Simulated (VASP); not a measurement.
# Cu3Pt (Pmmn) in VASP: a series of runs

Cu3Pt is run at these levels: r2SCAN; tasks: single point, relaxation of cell and atoms.

All numbers are computed with VASP 6.6.1; they aren't measurements. Logs are shortened: lines on timing, memory, paths and dates and some standing lists are left out, and cuts for length are marked.

## Step 1: The cell of the first run

The structure is orthorhombic, space group Pmmn (No. 59). Conventional cell: a = 4.276 Å, b = 5.195 Å, c = 4.513 Å, α = 90.00°, β = 90.00°, γ = 90.00°. Cu (site symmetry m) has 8 Cu at 2.56 to 2.63 Å and 4 Pt at 2.60 to 2.62 Å within 3.4 Å. Within 3.4 Å of Cu (site symmetry mm2) lie 8 Cu at 2.56 to 2.63 Å and 4 Pt at 2.60 to 2.63 Å. Within 3.4 Å of Pt (site symmetry mm2) lie 12 Cu at 2.60 to 2.63 Å.

## Step 2: Single point, r2SCAN

POSCAR

```
Cu3Pt
1.0
    5.1951227069      0.0000000000      0.0000000000
    0.0000000000      4.2759822356      0.0000000000
    0.0000000000      0.0000000000      4.5130430203
Cu Pt
6 2
Direct
    0.2532221896      0.0000000000      0.8361715908
    0.7467778104      0.0000000000      0.8361715908
    0.7532221896      0.5000000000      0.1638284092
    0.2467778104      0.5000000000      0.1638284092
    0.0000000000      0.5000000000      0.6726796944
    0.5000000000      0.0000000000      0.3273203056
    0.0000000000      0.0000000000      0.3328520381
    0.5000000000      0.5000000000      0.6671479619
```

INCAR.step1

```
SYSTEM = Cu3Pt
PREC = Accurate ; ENCUT = 520
ISMEAR = 0 ; SIGMA = 0.0976
LREAL = .False. ; LASPH = .True.
NELM = 60 ; NBANDS = 53
GGA = PE ; ALGO = Normal
EDIFF = 1E-4 ; LWAVE = .True.
LCHARG = .False.
```

INCAR.step2

```
SYSTEM = Cu3Pt
PREC = Accurate ; ENCUT = 520
EDIFF = 1E-7 ; ISMEAR = 0
SIGMA = 0.0976 ; LREAL = .False.
LASPH = .True. ; NELM = 60
ALGO = Normal ; ISIF = 2
LWAVE = .False. ; LCHARG = .False.
METAGGA = R2SCAN ; LMIXTAU = .True.
NBANDS = 53 ; ISTART = 1
```

KPOINTS

```
Automatic mesh
0
Gamma
  4 4 4
  0 0 0
```

Potentials or basis: VASP PAW PBE potentials, release 64 (Cu, Pt).

On the command line:

```bash
cat potpaw_PBE.64/Cu/POTCAR potpaw_PBE.64/Pt/POTCAR > POTCAR
cp INCAR.step1 INCAR
mpirun -np 1 vasp_std > vasp.out
cp INCAR.step2 INCAR
mpirun -np 1 vasp_std > vasp.out
```

OUTCAR:

```text
SYSTEM = Cu3Pt
   PREC = Accurate
   ENCUT = 520
   EDIFF = 1E-7
   ISMEAR = 0
   LREAL = .False.
   LASPH = .True.
   NELM = 60
   ISIF = 2
   METAGGA = R2SCAN
   ISTART = 1

 ion  position               nearest neighbor table
   1  0.253  0.000  0.836-   6 2.56   2 2.56   7 2.60   4 2.60   4 2.60   8 2.61   8 2.61   5 2.62
                             5 2.62   7 2.62   6 2.63   2 2.63
   2  0.747  0.000  0.836-   6 2.56   1 2.56   7 2.60   3 2.60   3 2.60   8 2.61   8 2.61   5 2.62
                             5 2.62   7 2.62   6 2.63   1 2.63
   3  0.753  0.500  0.164-   5 2.56   4 2.56   8 2.60   2 2.60   2 2.60   7 2.61   7 2.61   6 2.62
                             6 2.62   8 2.62   5 2.63   4 2.63
   4  0.247  0.500  0.164-   5 2.56   3 2.56   8 2.60   1 2.60   1 2.60   7 2.61   7 2.61   6 2.62
                             6 2.62   8 2.62   5 2.63   3 2.63
   5  0.000  0.500  0.673-   3 2.56   4 2.56   8 2.60   8 2.60   1 2.62   1 2.62   2 2.62   2 2.62
                             4 2.63   3 2.63   7 2.63   7 2.63
   6  0.500  0.000  0.327-   1 2.56   2 2.56   7 2.60   7 2.60   3 2.62   3 2.62   4 2.62   4 2.62
                             1 2.63   2 2.63   8 2.63   8 2.63
   7  0.000  0.000  0.333-   6 2.60   6 2.60   1 2.60   2 2.60   3 2.61   3 2.61   4 2.61   4 2.61
                             1 2.62   2 2.62   5 2.63   5 2.63
   8  0.500  0.500  0.667-   5 2.60   5 2.60   3 2.60   4 2.60   1 2.61   1 2.61   2 2.61   2 2.61
                             4 2.62   3 2.62   6 2.63   6 2.63

  LATTYP: Found a simple orthorhombic cell.
 ALAT       =     4.2759822356
 B/A-ratio  =     1.0554400771
 C/A-ratio  =     1.2149542306

  Lattice vectors:

 A1 = (   0.0000000000,   4.2759822356,   0.0000000000)
 A2 = (   0.0000000000,   0.0000000000,   4.5130430203)
 A3 = (   5.1951227069,   0.0000000000,   0.0000000000)

Analysis of symmetry for initial positions (statically):
=====================================================================
 Subroutine PRICEL returns:
 Original cell was already a primitive cell.

 Routine SETGRP: Setting up the symmetry group for a
 simple orthorhombic supercell.

 Subroutine GETGRP returns: Found  8 space group operations
 (whereof  4 operations were pure point group operations)
 out of a pool of  8 trial point group operations.

The static configuration has the point symmetry C_2v.
 The point group associated with its full space group is D_2h.

Analysis of symmetry for dynamics (positions and initial velocities):
=====================================================================
 Subroutine PRICEL returns:
 Original cell was already a primitive cell.

 Routine SETGRP: Setting up the symmetry group for a
 simple orthorhombic supercell.

[... 128 lines left out ...]
   NELECT =      86.0000    total number of electrons
   NUPDOWN=      -1.0000    fix difference up-down
   EMIN   =  10.00;   EMAX   =-10.00  energy-range for DOS
   EFERMI =   0.00;   METHOD = LEGACY
   ISMEAR =     0;   SIGMA  =   0.10  broadening in eV -4-tet -1-fermi 0-gaus
   EFERMI_NEDOS =   21; number of points for ismear=-14 and -15
   IALGO  =     38    algorithm
   IMIX   =      4    mixing-type and parameters
     AMIX     =   0.40;   BMIX     =  1.00
     AMIX_MAG =   1.60;   BMIX_MAG =  1.00
  volume/ion in A,a.u.               =      12.53        84.57
  Fermi-wavevector in a.u.,A,eV,Ry     =   1.555514  2.939495 32.920980  2.419624
  Thomas-Fermi vector in A             =   2.659444
   LORBIT       =      0    0 simple, 1 ext, 2 COOP (PROOUT), +10 PAW based schemes
   METAGGA = R2SCAN    functional components
   LHFCALC =     F    Hartree Fock is set to
   AEXX    =    0.0000 exact exchange contribution
   IVDW    =     0    specifies the selected vdW correction
   LEPSILON=     F    determine dielectric tensor
   LRPA    =     F    only Hartree local field effects (RPA)
 non-spin polarized calculation
 Gauss-broadening in eV      SIGMA  =   0.10
  energy-cutoff  :      520.00
  volume of cell :      100.25
 maximum number of plane-waves:      2722
 NGX is ok and might be reduce to    40
   NGX = 19   NGY = 15   NGZ = 17

 number of electron      86.0000045 magnetization

 Free energy of the ion-electron system (eV)
  ---------------------------------------------------
  ext. energy  EPLUGINS =         0.00000000
  ---------------------------------------------------
  free energy    TOTEN  =      -169.09360690 eV

  energy without entropy =     -169.08104009  energy(sigma->0) =     -169.08732349

 E-fermi :   8.2309     XC(G=0): -14.0068

 val. band max:        8.2125564069   @ k =   0.0000   0.0000   0.0000
 cond. band min:       8.2743203637   @ k =   0.0000   0.5000   0.2500
 fundamental gap:      0.0617639568
 Fermi energy:         8.2309159950

 k-point     1 :       0.0000    0.0000    0.0000
  band No.  band energies     occupation
      1      -1.3555      2.00000
      2       2.4566      2.00000
      3       2.8021      2.00000
      4       3.2595      2.00000
      5       3.3537      2.00000
      6       3.4997      2.00000
[... 1333 lines left out ...]
     52      18.2550      0.00000
     53      18.6939      0.00000

 [... further k-points ...]

------------------------ aborting loop because EDIFF is reached ----------------------------------------

  FORCE on cell =-STRESS in cart. coord.  units (eV):
  Direction    XX          YY          ZZ          XY          YZ          ZX
  --------------------------------------------------------------------------------------
  -------------------------------------------------------------------------------------
  Total        0.4683181      0.3643387      0.4093946      0.0000000      0.0000000      0.0000000
  in kB        7.4842863      5.8225704      6.5426170      0.0000000      0.0000000      0.0000000
  external PRESSURE =       6.6164912 kB  Pullay stress =       0.0000000 kB

 VOLUME and BASIS-vectors are now :
 -----------------------------------------------------------------------------
  energy-cutoff  :      520.00
  volume of cell :      100.25
      direct lattice vectors                 reciprocal lattice vectors
     5.195122707  0.000000000  0.000000000     0.192488235  0.000000000  0.000000000
     0.000000000  4.275982236  0.000000000     0.000000000  0.233864395  0.000000000
     0.000000000  0.000000000  4.513043020     0.000000000  0.000000000  0.221579984

 POSITION                                       TOTAL-FORCE (eV/Angst)
 -----------------------------------------------------------------------------------
      1.31552      0.00000      3.77368         0.006582     -0.000000     -0.001032
      3.87960      0.00000      3.77368        -0.006582      0.000000     -0.001032
      3.91308      2.13799      0.73936         0.006582      0.000000      0.001032
      1.28204      2.13799      0.73936        -0.006582      0.000000      0.001032
      0.00000      2.13799      3.03583        -0.000000      0.000000      0.000224
      2.59756      0.00000      1.47721        -0.000000      0.000000     -0.000224
      0.00000      0.00000      1.50218        -0.000000      0.000000     -0.001523
      2.59756      2.13799      3.01087        -0.000000      0.000000      0.001523
 -----------------------------------------------------------------------------------
    total drift:                               -0.000000      0.000000      0.000000

  FREE ENERGIE OF THE ION-ELECTRON SYSTEM (eV)
  ---------------------------------------------------
  free  energy   TOTEN  =      -169.0936068951 eV

  energy  without entropy=     -169.0810400863  energy(sigma->0) =     -169.08732349
```

OSZICAR.step1:

```text
N       E                     dE             d eps       ncg     rms          rms(c)
DAV:   1     0.882926019918E+03    0.88293E+03   -0.37095E+04  2867   0.270E+03
DAV:   2     0.108632845609E+03   -0.77429E+03   -0.74162E+03  2862   0.549E+02
DAV:   3    -0.318005064471E+02   -0.14043E+03   -0.12946E+03  3007   0.248E+02
DAV:   4    -0.415113000319E+02   -0.97108E+01   -0.94204E+01  4114   0.795E+01
DAV:   5    -0.416517551881E+02   -0.14046E+00   -0.14027E+00  4354   0.971E+00    0.259E+01
DAV:   6    -0.409915774042E+02    0.66018E+00   -0.71925E+01  3246   0.174E+02    0.160E+01
DAV:   7    -0.354834977577E+02    0.55081E+01   -0.20834E+01  3563   0.104E+02    0.527E+00
DAV:   8    -0.355040519997E+02   -0.20554E-01   -0.15391E+00  4408   0.151E+01    0.281E+00
DAV:   9    -0.354909360485E+02    0.13116E-01   -0.35985E-01  3717   0.253E+01    0.185E+00
DAV:  10    -0.354480252740E+02    0.42911E-01   -0.12698E-01  4018   0.155E+01    0.366E-01
DAV:  11    -0.354481440223E+02   -0.11875E-03   -0.33658E-02  4469   0.308E+00    0.211E-01
DAV:  12    -0.354480257557E+02    0.11827E-03   -0.58917E-03  3232   0.170E+00    0.792E-02
DAV:  13    -0.354480345008E+02   -0.87451E-05   -0.89804E-04  3256   0.547E-01
   1 F= -.35448035E+02 E0= -.35440878E+02  d E =-.143137E-01
```

It took 6.1 min on 1 thread of Intel Xeon Platinum 8488C (Sapphire Rapids), shared host; peak memory 0.28 GiB.

What came out:

- Free energy: -169.0936 eV
- Pressure: 0.7 GPa
- Largest force: 0.007 eV/Å
- Band gap on the k mesh: zero (bands 43 and 44 overlap by 3.31 eV)

Forces on the atoms (eV/Å):
```
Cu   0.007  0.000 -0.001
Cu  -0.007  0.000 -0.001
Cu   0.007  0.000  0.001
Cu  -0.007  0.000  0.001
Cu   0.000  0.000  0.000
Cu   0.000  0.000  0.000
Pt   0.000  0.000 -0.002
Pt   0.000  0.000  0.002
```

Levels at points of the mesh, in eV from the Fermi level:
| k point | band 39 | band 40 | band 41 | band 42 | band 43 | band 44 | band 45 | band 46 | band 47 | band 48 |
| --- | --- | --- | --- | --- | --- | --- | --- | --- | --- | --- |
| (0.00, 0.00, 0.00) | -0.82 | -0.78 | -0.52 | -0.45 | -0.02 | 0.91 | 1.13 | 2.91 | 5.41 | 6.76 |
| (0.50, 0.00, 0.00) | -0.92 | -0.92 | -0.88 | -0.88 | 2.73 | 2.73 | 3.38 | 3.38 | 3.86 | 3.86 |
| (0.00, 0.50, 0.00) | -0.87 | -0.87 | -0.60 | -0.60 | 1.17 | 1.17 | 2.10 | 2.10 | 2.22 | 2.22 |
| (0.50, 0.50, 0.00) | -1.08 | -1.08 | -0.79 | -0.79 | -0.58 | -0.58 | 4.13 | 4.13 | 4.55 | 4.55 |
| (0.00, 0.00, 0.50) | -0.78 | -0.69 | -0.62 | -0.49 | 1.01 | 1.29 | 2.62 | 2.90 | 3.68 | 4.51 |
| (0.50, 0.00, 0.50) | -0.99 | -0.99 | -0.73 | -0.73 | -0.51 | -0.51 | 5.30 | 5.30 | 5.44 | 5.44 |
| (0.00, 0.50, 0.50) | -0.94 | -0.94 | -0.57 | -0.57 | -0.42 | -0.42 | 1.16 | 1.16 | 1.43 | 1.43 |
| (0.50, 0.50, 0.50) | -0.72 | -0.72 | -0.34 | -0.34 | -0.24 | -0.24 | 0.05 | 0.05 | 0.64 | 0.64 |

Caveat: the k points lie up to 0.37 Å⁻¹ apart, too coarse for converged energies and pressures of a metal; the PAW data sets were made with another functional, which shifts forces and pressure a little; spin-orbit coupling is left out, which moves the levels of the heavy elements.

## Step 3: Single point, r2SCAN

POSCAR

```
Cu3Pt
1.0
    5.1951224953      0.0000000000      0.0000000000
    0.0000000000      4.2759822265      0.0000000000
    0.0000000000      0.0000000000      4.5130430296
Cu Pt
6 2
Direct
    0.2532221870      0.0000000000      0.8361715462
    0.7467778130      0.0000000000      0.8361715462
    0.7532221870      0.5000000000      0.1638284538
    0.2467778130      0.5000000000      0.1638284538
    0.0000000000      0.5000000000      0.6726797486
    0.5000000000      0.0000000000      0.3273202514
    0.0000000000      0.0000000000      0.3328520132
    0.5000000000      0.5000000000      0.6671479868
```

INCAR.step1

```
  PREC = Accurate
  ENCUT = 520
  ISMEAR = 0
  SIGMA = 0.0976
  LREAL = False
  LASPH = True
  NELM = 60
  NBANDS = 53
  GGA = PE
  ALGO = Normal
  EDIFF = 1E-4
  LWAVE = True
  LCHARG = False
```

INCAR.step2

```
  PREC = Accurate
  ENCUT = 520
  EDIFF = 1E-6
  ISMEAR = 0
  SIGMA = 0.0976
  LREAL = False
  LASPH = True
  NELM = 60
  ALGO = Normal
  ISIF = 2
  LWAVE = False
  LCHARG = True
  METAGGA = R2SCAN
  LMIXTAU = True
  LELF = True
  LVHAR = True
  NBANDS = 53
  ISTART = 1
```

KPOINTS

```
Automatic mesh
0
Gamma
  4 4 4
```

Potentials or basis: VASP PAW PBE potentials, release 64 (Cu, Pt).

On the command line:

```bash
cat potpaw_PBE.64/Cu/POTCAR potpaw_PBE.64/Pt/POTCAR > POTCAR
cp INCAR.step1 INCAR
mpirun -np 1 vasp_std > vasp.out
cp INCAR.step2 INCAR
mpirun -np 1 vasp_std > vasp.out
```

Run time: 5.2 min. Hardware: 1 thread of Intel Xeon Platinum 8488C (Sapphire Rapids), shared host; peak memory 0.28 GiB.

The run converged. Its results:

```yaml
Free_energy: -169.0936 eV
Pressure: 0.7 GPa
Largest_force: 0.007 eV/Å
Band_gap_on_the_k_mesh: zero (bands 43 and 44 overlap by 3.31 eV)
```

Forces on the atoms (eV/Å):
```
Cu   0.007  0.000 -0.001
Cu  -0.007  0.000 -0.001
Cu   0.007  0.000  0.001
Cu  -0.007  0.000  0.001
Cu   0.000  0.000  0.000
Cu   0.000  0.000  0.000
Pt   0.000  0.000 -0.001
Pt   0.000  0.000  0.001
```

Stress tensor (GPa, compression positive):
```
0.80 0.00 0.00
0.00 0.63 0.00
0.00 0.00 0.71
```

Levels at points of the mesh, in eV from the Fermi level:
| k point | band 39 | band 40 | band 41 | band 42 | band 43 | band 44 | band 45 | band 46 | band 47 | band 48 |
| --- | --- | --- | --- | --- | --- | --- | --- | --- | --- | --- |
| (0.00, 0.00, 0.00) | -0.82 | -0.78 | -0.52 | -0.45 | -0.02 | 0.91 | 1.13 | 2.91 | 5.41 | 6.76 |
| (0.50, 0.00, 0.00) | -0.92 | -0.92 | -0.88 | -0.88 | 2.73 | 2.73 | 3.38 | 3.38 | 3.86 | 3.86 |
| (0.00, 0.50, 0.00) | -0.87 | -0.87 | -0.60 | -0.60 | 1.17 | 1.17 | 2.10 | 2.10 | 2.22 | 2.22 |
| (0.50, 0.50, 0.00) | -1.08 | -1.08 | -0.79 | -0.79 | -0.58 | -0.58 | 4.13 | 4.13 | 4.55 | 4.55 |
| (0.00, 0.00, 0.50) | -0.78 | -0.69 | -0.62 | -0.49 | 1.01 | 1.29 | 2.62 | 2.90 | 3.68 | 4.51 |
| (0.50, 0.00, 0.50) | -0.99 | -0.99 | -0.73 | -0.73 | -0.51 | -0.51 | 5.30 | 5.30 | 5.44 | 5.44 |
| (0.00, 0.50, 0.50) | -0.94 | -0.94 | -0.57 | -0.57 | -0.42 | -0.42 | 1.16 | 1.16 | 1.43 | 1.43 |
| (0.50, 0.50, 0.50) | -0.72 | -0.72 | -0.34 | -0.34 | -0.24 | -0.24 | 0.05 | 0.05 | 0.64 | 0.64 |

Caveat: the k points lie up to 0.37 Å⁻¹ apart, too coarse for converged energies and pressures of a metal; the PAW data sets were made with another functional, which shifts forces and pressure a little; spin-orbit coupling is left out, which moves the levels of the heavy elements.

## Step 4: Relaxation of cell and atoms, r2SCAN

This run uses another cell than the first one, of 11.73 Å³/atom.

POSCAR

```
Cu3Pt
1.0
    5.0983976300      0.0000000000      0.0000000000
    0.0000000000      4.1280851900      0.0000000000
    0.0000000000      0.0000000000      4.4600339700
Cu Pt
6 2
Direct
    0.2500000000      0.0000000000      0.8330000000
    0.7500000000      0.0000000000      0.8330000000
    0.7500000000      0.5000000000      0.1670000000
    0.2500000000      0.5000000000      0.1670000000
    0.0000000000      0.5000000000      0.6670000000
    0.5000000000      0.0000000000      0.3330000000
    0.0000000000      0.0000000000      0.3330000000
    0.5000000000      0.5000000000      0.6670000000
```

INCAR.step1

```
  ALGO = Normal
  EDIFF = 1E-4
  ENCUT = 600
  GGA = PE
  ISMEAR = 0
  LASPH = True
  LCHARG = False
  LREAL = False
  LWAVE = True
  NELM = 60
  PREC = Accurate
  SIGMA = 0.0976
```

INCAR.step2

```
  ALGO = Normal
  EDIFF = 1E-6
  EDIFFG = -0.03
  ENCUT = 600
  IBRION = 2
  ISIF = 3
  ISMEAR = 0
  ISTART = 1
  LASPH = True
  LCHARG = False
  LMIXTAU = True
  LREAL = False
  LWAVE = False
  METAGGA = R2SCAN
  NELM = 60
  NSW = 80
  PREC = Accurate
  SIGMA = 0.0976
```

KPOINTS

```
k-points
0
Gamma
  4 5 5
```

On the command line:

```bash
cat potpaw_PBE.64/Cu/POTCAR potpaw_PBE.64/Pt/POTCAR > POTCAR
cp INCAR.step1 INCAR
mpirun -np 1 vasp_std > vasp.out
cp INCAR.step2 INCAR
mpirun -np 1 vasp_std > vasp.out
```

Run time: 2.4 h. Hardware: 1 thread of Oxide Virtual Turin-like, shared host; peak memory 0.3 GiB.

It converged, with:

| Property | Result |
| --- | --- |
| Free energy | -169.0857 eV |
| Relaxed volume | 12.58 Å³/atom |
| Relaxed cell | a = 5.207 Å, b = 4.287 Å, c = 4.509 Å, α = 90.00°, β = 90.00°, γ = 90.00° |
| Space group after relaxing (to 0.1 Å) | Pmmn (No. 59) |
| Energy gained by relaxing | 44.3 meV/atom |
| Ionic steps | 11 |
| Pressure after relaxing | 0.0 GPa |
| Largest force after relaxing | 0.027 eV/Å |
| Band gap on the k mesh | zero (bands 43 and 44 overlap by 3.02 eV) |

Forces on the atoms (eV/Å):
```
Cu   0.007  0.000 -0.005
Cu  -0.007  0.000 -0.005
Cu   0.007  0.000  0.005
Cu  -0.007  0.000  0.005
Cu   0.000  0.000  0.027
Cu   0.000  0.000 -0.027
Pt   0.000  0.000  0.000
Pt   0.000  0.000  0.000
```

Stress tensor (GPa, compression positive):
```
 0.05  0.00  0.00
 0.00 -0.07  0.00
 0.00  0.00  0.00
```

Step by step:
```tsv
step	energy change (eV)	largest force (eV/Å)	pressure (GPa)	volume (Å³)
1	0.0000	0.4603	15.99	93.87
2	0.1246	0.0937	-13.86	110.68
3	-0.3417	0.1462	-0.59	101.06
4	-0.3419	0.1508	-0.39	100.91
5	-0.3418	0.1554	-0.13	100.77
6	-0.3510	0.0870	0.07	100.59
7	-0.3524	0.0757	0.32	100.47
8	-0.3524	0.0732	0.35	100.49
9	-0.3537	0.0458	-0.40	100.85
10	-0.3537	0.0448	-0.35	100.86
11	-0.3547	0.0272	-0.01	100.66
```

Final structure:
```
Cu Pt
1.0
     5.20684    0.00000    0.00000
     0.00000    4.28748    0.00000
     0.00000    0.00000    4.50916
Cu Pt
6 2
Cartesian
  1.3121 4.2875 3.7656
  3.8948 0.0000 3.7656
  3.9155 2.1437 0.7436
  1.2913 2.1437 0.7436
  5.2068 2.1437 3.0348
  2.6034 4.2875 1.4744
  5.2068 4.2875 1.4999
  2.6034 2.1437 3.0093
```

Levels at points of the mesh, in eV from the Fermi level:
```tsv
k point	band 40	band 41	band 42	band 43	band 44	band 45	band 46	band 47
(0.00, 0.00, 0.00)	-0.95	-0.68	-0.62	-0.19	0.75	0.96	2.77	5.21
(0.50, 0.00, 0.00)	-1.08	-1.04	-1.04	2.58	2.58	3.19	3.19	3.71
```

Caveat: the PAW data sets were made with another functional, which shifts forces and pressure a little; spin-orbit coupling is left out, which moves the levels of the heavy elements.

The gap in the log of VASP goes by the Fermi energy; the results here count the filled bands.